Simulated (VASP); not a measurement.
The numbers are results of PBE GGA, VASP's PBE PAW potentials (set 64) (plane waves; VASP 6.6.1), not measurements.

A VASP calculation is set up with these files.

### KPOINTS
```
Automatic mesh
0
Gamma
8 8 3
0 0 0
```

POSCAR:
```
BN
1
    1.2770400000    -2.2118990000     0.0000000000
    1.2770400000     2.2118990000     0.0000000000
    0.0000000000     0.0000000000     6.7932000000
B N
2 2
Direct
  0.3690141445   0.7249531549   0.2500000000
  0.6666670000   0.3333330000   0.7500000000
  0.6666670000   0.3333330000   0.2500000000
  0.3333330000   0.6666670000   0.7500000000
```

**INCAR**
```
SYSTEM  =  BN
PREC  =  Accurate; ENCUT  =  520; LREAL  =  .FALSE.
LASPH  =  .TRUE.
EDIFF  =  1E-6; NELM  =  100; ALGO  =  Normal
ISMEAR  =  0; SIGMA  =  0.05
GGA  =  PE
IBRION  =  2; NSW  =  40; ISIF  =  2
EDIFFG  =  -0.01
LWAVE  =  .FALSE.; LCHARG  =  .FALSE.
```

POTCAR, in this order: B N (PBE.64 set). Program: vasp_std.

Question: What does the run give for the energy per atom (σ→0)?

Answer: 
```yaml
energy per atom (σ→0): -8.777 eV/atom
```

### OSZICAR
```
...
DAV:   3    -0.351074980138E+02    0.12728E-05   -0.14730E-06  1372   0.143E-02    0.315E-03
DAV:   4    -0.351074979033E+02    0.11048E-06   -0.11295E-06  1048   0.103E-02
   9 F= -.35107498E+02 E0= -.35107498E+02  d E =0.439415E-05
       N       E                     dE             d eps       ncg     rms          rms(c)
DAV:   1    -0.351075066075E+02   -0.85937E-05   -0.90023E-04  1868   0.282E-01    0.691E-03
DAV:   2    -0.351075075320E+02   -0.92452E-06   -0.15587E-05  2080   0.393E-02    0.433E-03
DAV:   3    -0.351075071192E+02    0.41280E-06   -0.43966E-07  1152   0.793E-03
  10 F= -.35107507E+02 E0= -.35107507E+02  d E =-.482177E-05
```

The compound is BN in the hex structure. This run relaxes the ions in a fixed cell. Symmetry was kept, so distortions that lower it aren't found.
